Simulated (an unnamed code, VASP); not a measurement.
# Cross-check of InSe between VASP and the unnamed code, part 3 of 3

Wanted: the spread between two codes on one cell, functional and k mesh. The cell is taken from a series of runs on this material, whose earlier steps may have relaxed, scaled, displaced or heated it; both programs get it as it stands.

VASP 6.6.1 and the unnamed code.

So far: Starting point; the unnamed code: zone-centre phonons, PBEsol; VASP: zone-centre phonons, PBEsol.

### 3. VASP: zone-centre phonons, PBEsol (continued)

Level of this step: PBEsol; plane waves and PAW (In_d, Se) (VASP).

Numbers of over 12 decimals in the logs are rounded to 6 here.

From OUTCAR (step 3):

```text
ion  position               nearest neighbor table
   1  0.331  0.662  0.363-   3 2.65   3 2.67   3 2.67   2 2.78
   2  0.331  0.662  0.282-   4 2.65   4 2.67   4 2.67   1 2.78
   3  0.669  0.338  0.400-   1 2.65   1 2.67   1 2.67
   4  0.669  0.338  0.246-   2 2.65   2 2.67   2 2.67

  LATTYP: Found a base centered orthorhombic cell.
 ALAT       =     4.1559295057
 B/A-ratio  =     1.6654334689
 C/A-ratio  =     8.2051343636

 Subroutine GETGRP returns: Found  4 space group operations
 (whereof  2 operations were pure point group operations)

The static configuration has the point symmetry C_1h.
 The point group associated with its full space group is C_2v.

 Found     25 irreducible k-points:

   k-points           NKPTS =     25   k-points in BZ     NKDIM =     25   number of bands    NBANDS=     25

   dimension x,y,z NGX =    30 NGY =   30 NGZ =  250
   dimension x,y,z NGXF=    60 NGYF=   60 NGZF=  500

   ENCUT  =  500.0 eV  36.75 Ry    6.06 a.u.   7.58  7.36 62.17*2*pi/ulx,y,z

   NELECT =      38.0000    total number of electrons

 k-points in reciprocal lattice and weights: Automatic mesh
   0.00000000  0.00000000  0.00000000       0.012
   0.11111111 -0.00000000  0.00000000       0.049
   0.22222222  0.00000000  0.00000000       0.049
   0.33333333 -0.00000000  0.00000000       0.049
   0.44444444  0.00000000  0.00000000       0.049
   0.00000000  0.11111111  0.00000000       0.025
   0.11111111  0.11111111  0.00000000       0.049
   0.22222222  0.11111111  0.00000000       0.049
   0.33333333  0.11111111  0.00000000       0.049
[...]
0.00000000  0.44444444  0.00000000       0.025
   0.11111111  0.44444444  0.00000000       0.025

 average (electrostatic) potential at core
       1-104.0326       2-104.0326       3 -61.0231       4 -61.0231

  Total       -1.7050159     -0.4818308      0.0223506      0.0000000      0.0000000      0.0000000
  in kB       -5.5699527     -1.5740469      0.0730149      0.0000000      0.0000000      0.0000000
  external PRESSURE =      -2.3569949 kB  Pullay stress =       0.0000000 kB

  energy-cutoff  :      500.00
  volume of cell :      490.44
      direct lattice vectors                 reciprocal lattice vectors
     4.155929506  0.000000000  0.000000000     0.240620058  0.144478938  0.000000000
    -2.077964753  3.460712046  0.000000000     0.000000000  0.288957875  0.000000000
     0.000000000  0.000000000 34.099960000     0.000000000  0.000000000  0.029325548

 POSITION                                       TOTAL-FORCE (eV/Angst)
 -----------------------------------------------------------------------------------
     -0.00000      2.29089     12.38912         0.000000     -0.000459     -0.019336
     -0.00000      2.29089      9.61088         0.000000     -0.000459      0.019336
      2.07796      1.16982     13.62696        -0.000000      0.000459      0.018775
      2.07796      1.16982      8.37304        -0.000000      0.000459     -0.018775
 -----------------------------------------------------------------------------------
    total drift:                               -0.000001     -0.000279      0.000009

 Eigenvectors and eigenvalues of the dynamical matrix
 ----------------------------------------------------

   1 f  =    6.568497 THz    41.271085 2PiTHz  219.101480 cm-1    27.165109 meV
             X         Y         Z           dx          dy          dz
     -0.000000  2.290891 12.389121    -0.000000    0.029569    0.597330
     -0.000000  2.290891  9.610879    -0.000000    0.029569   -0.597330
      2.077965  1.169821 13.626955     0.000000   -0.035587   -0.375574
      2.077965  1.169821  8.373045     0.000000   -0.035587    0.375574

   2 f  =    5.699274 THz    35.809595 2PiTHz  190.107318 cm-1    23.570293 meV
             X         Y         Z           dx          dy          dz
     -0.000000  2.290891 12.389121    -0.000000    0.058666    0.447405
     -0.000000  2.290891  9.610879     0.000000   -0.058666    0.447405
      2.077965  1.169821 13.626955     0.000000   -0.077101   -0.538927
      2.077965  1.169821  8.373045    -0.000000    0.077101   -0.538927

   3 f  =    5.099435 THz    32.040696 2PiTHz  170.098847 cm-1    21.089560 meV
             X         Y         Z           dx          dy          dz
     -0.000000  2.290891 12.389121     0.000000   -0.450273    0.046143
     -0.000000  2.290891  9.610879     0.000000   -0.450273   -0.046143
      2.077965  1.169821 13.626955    -0.000000    0.543086   -0.013522
      2.077965  1.169821  8.373045    -0.000000    0.543086    0.013522

   4 f  =    5.042020 THz    31.679949 2PiTHz  168.183700 cm-1    20.852112 meV
             X         Y         Z           dx          dy          dz
     -0.000000  2.290891 12.389121    -0.451960   -0.000000    0.000000
     -0.000000  2.290891  9.610879    -0.451960   -0.000000   -0.000000
      2.077965  1.169821 13.626955     0.543812    0.000000   -0.000000
      2.077965  1.169821  8.373045     0.543812    0.000000    0.000000

   5 f  =    4.975985 THz    31.265036 2PiTHz  165.980996 cm-1    20.579011 meV
             X         Y         Z           dx          dy          dz
     -0.000000  2.290891 12.389121    -0.000000    0.433596   -0.061919
     -0.000000  2.290891  9.610879     0.000000   -0.433596   -0.061919
      2.077965  1.169821 13.626955     0.000000   -0.550101    0.074496
      2.077965  1.169821  8.373045    -0.000000    0.550101    0.074496

   6 f  =    4.906352 THz    30.827516 2PiTHz  163.658274 cm-1    20.291031 meV
             X         Y         Z           dx          dy          dz
     -0.000000  2.290891 12.389121    -0.434908   -0.000000    0.000000
     -0.000000  2.290891  9.610879     0.434908    0.000000    0.000000
      2.077965  1.169821 13.626955     0.557543    0.000000   -0.000000
      2.077965  1.169821  8.373045    -0.557543   -0.000000   -0.000000

   7 f  =    3.113208 THz    19.560866 2PiTHz  103.845456 cm-1    12.875190 meV
             X         Y         Z           dx          dy          dz
     -0.000000  2.290891 12.389121     0.000000    0.008037    0.375590
     -0.000000  2.290891  9.610879     0.000000    0.008037   -0.375590
      2.077965  1.169821 13.626955    -0.000000   -0.010335    0.598967
      2.077965  1.169821  8.373045    -0.000000   -0.010335   -0.598967

   8 f  =    1.114875 THz     7.004965 2PiTHz   37.188220 cm-1     4.610750 meV
             X         Y         Z           dx          dy          dz
     -0.000000  2.290891 12.389121    -0.557543    0.000000    0.000000
     -0.000000  2.290891  9.610879     0.557543   -0.000000    0.000000
      2.077965  1.169821 13.626955    -0.434908    0.000000   -0.000000
      2.077965  1.169821  8.373045     0.434908   -0.000000   -0.000000

   9 f  =    1.059779 THz     6.658788 2PiTHz   35.350425 cm-1     4.382892 meV
             X         Y         Z           dx          dy          dz
     -0.000000  2.290891 12.389121    -0.000000   -0.555475   -0.000842
     -0.000000  2.290891  9.610879     0.000000    0.555475   -0.000842
      2.077965  1.169821 13.626955    -0.000000   -0.437544    0.001430
      2.077965  1.169821  8.373045     0.000000    0.437544    0.001430

  10 f/i=    0.001924 THz     0.012088 2PiTHz    0.064173 cm-1     0.007956 meV
             X         Y         Z           dx          dy          dz
     -0.000000  2.290891 12.389121     0.000000   -0.544349   -0.000176
     -0.000000  2.290891  9.610879     0.000000   -0.544349    0.000176
      2.077965  1.169821 13.626955     0.000000   -0.451314   -0.000373
      2.077965  1.169821  8.373045     0.000000   -0.451314    0.000373

  11 f/i=    0.003164 THz     0.019881 2PiTHz    0.105544 cm-1     0.013086 meV
             X         Y         Z           dx          dy          dz
     -0.000000  2.290891 12.389121     0.000000    0.000243    0.544053
     -0.000000  2.290891  9.610879     0.000000   -0.000243    0.544053
      2.077965  1.169821 13.626955     0.000000    0.000120    0.451670
      2.077965  1.169821  8.373045     0.000000   -0.000120    0.451670

  12 f/i=    0.005457 THz     0.034289 2PiTHz    0.182033 cm-1     0.022569 meV
             X         Y         Z           dx          dy          dz
     -0.000000  2.290891 12.389121     0.543812    0.000000   -0.000000
     -0.000000  2.290891  9.610879     0.543812    0.000000   -0.000000
      2.077965  1.169821 13.626955     0.451960    0.000000   -0.000000
      2.077965  1.169821  8.373045     0.451960    0.000000   -0.000000

 ELASTIC MODULI CONTR FROM IONIC RELAXATION (kBar)
 Direction    XX          YY          ZZ          XY          YZ          ZX
 --------------------------------------------------------------------------------
 XX         -75.2562    -31.1914    -56.5446      0.0000     -0.0000     -0.0000
 YY         -31.1914    -78.4445    -54.6906      0.0000      0.0000      0.0000
 ZZ         -56.5446    -54.6906   -198.6278      0.0000      0.0000      0.0000
 XY           0.0000      0.0000      0.0000    -16.0834      0.0000     -0.0000
 YZ          -0.0000      0.0000      0.0000      0.0000    -65.1768      0.0000
 ZX          -0.0000      0.0000      0.0000     -0.0000      0.0000    -81.7623
 --------------------------------------------------------------------------------
```

The PAW data sets were made with PBE, which is usual practice but a small mismatch for other functionals.

### 4. Side by side

Known differences besides the potentials themselves: fixed occupations in the unnamed code, narrow Gaussian smearing in VASP; the unnamed code cuts the interaction across the vacuum, VASP repeats the sheet without a dipole correction; the data sets hold 58 valence electrons in the unnamed code (on its PAW soft_1 files) and 38 in VASP; the cutoff is 420 eV in the unnamed code and 500 eV in VASP; the unnamed code makes its cores anew for this functional, VASP keeps those of its PBE data sets. Total energies have different zeros and are not compared.

The two programs side by side:

| quantity | unnamed code | VASP | difference |
| --- | --- | --- | --- |
| optical mode 1 (cm⁻¹) | 35.7 | 35.4 | +0.3 |
| optical mode 2 (cm⁻¹) | 36.7 | 37.2 | -0.5 |
| optical mode 3 (cm⁻¹) | 103.7 | 103.8 | -0.10 % |
| optical mode 4 (cm⁻¹) | 163.3 | 163.7 | -0.24 % |
| optical mode 5 (cm⁻¹) | 165.7 | 166.0 | -0.15 % |
| optical mode 6 (cm⁻¹) | 167.8 | 168.2 | -0.26 % |
| optical mode 7 (cm⁻¹) | 169.8 | 170.1 | -0.16 % |
| optical mode 8 (cm⁻¹) | 190.1 | 190.1 | -0.02 % |
| optical mode 9 (cm⁻¹) | 218.7 | 219.1 | -0.19 % |

Modes are paired by rising frequency, not by their patterns, so a pair may set unlike modes beside each other; they are those without the splitting of longitudinal modes. Where the cell holds vacuum, a pressure given here is an average over it and none of the material.

### 5. Outcome

| Item | Value |
| --- | --- |
| r.m.s. difference of the optical zone-centre modes, each program's sorted by frequency (zone-centre phonons, PBEsol) | 0.33 cm⁻¹ |

What this shows: The r.m.s. difference of the optical zone-centre modes, each program's sorted by frequency is 0.33 cm⁻¹ (zone-centre phonons, PBEsol). The data sets hold unlike numbers of valence electrons (58 in the unnamed code and 38 in VASP), so part of the differences may come from the potentials. How closely two codes agree says nothing of how well the functional describes the real material.

Run times and hardware (DFPT phonons, PBEsol, InSe, 4 atoms, k-mesh 9×9×1), on shared hosts:

| program | cutoff | hardware | wall time |
| --- | --- | --- | --- |
| VASP | 500 eV | 2 MPI ranks of Intel Xeon 6975P-C (Granite Rapids) | not given |
| unnamed code | 420 eV | 4 threads of Arm Neoverse V1 | 3 min |

[Lines on the potential files, build, host, timing and source positions are cut from VASP's logs without a mark.]

[Logs are printed without paths, hosts, clocks, repeated set-up lines and the standing remarks that a program may print on its own settings, such as how far it seeks lower states.]

[Hosts, paths, dates, database ids (printed as entryN), source tags and the programs' standing remarks are cut or masked in the printed files.]

[VASP runs that did not converge can be left out without a line of their own.]
